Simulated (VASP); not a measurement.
Energy against volume of Mg2Ge (antifluorite). All values below come from optB86b-vdW, VASP's PBE PAW potentials (set 64) (plane waves; VASP 6.6.1). Settings: 520 eV cut-off, 6×6×6 Γ-centred mesh, Gaussian smearing of 0.050 eV, potentials Mg Ge_d.

| V (Å³/atom) | E (eV/atom) |
|---|---|
| 20.921 | -0.77133 |
| 21.568 | -0.77460 |
| 22.215 | -0.77148 |
| 22.862 | -0.76288 |

**Question.** Fit these four points and predict the energy of the run at 20.274 Å³/atom.

**Answer.** A cubic in V^(−2/3), the third-order Birch-Murnaghan form, passes through the four points with V0 = 21.56 Å³/atom and B0 = 53 GPa, and gives -0.7606 eV/atom there. The run gave -0.7606 eV/atom, +0.0 meV/atom from the fit; all five points give B0 = 53 GPa.

The compound is Mg2Ge in the antifluorite structure. It was relaxed first.
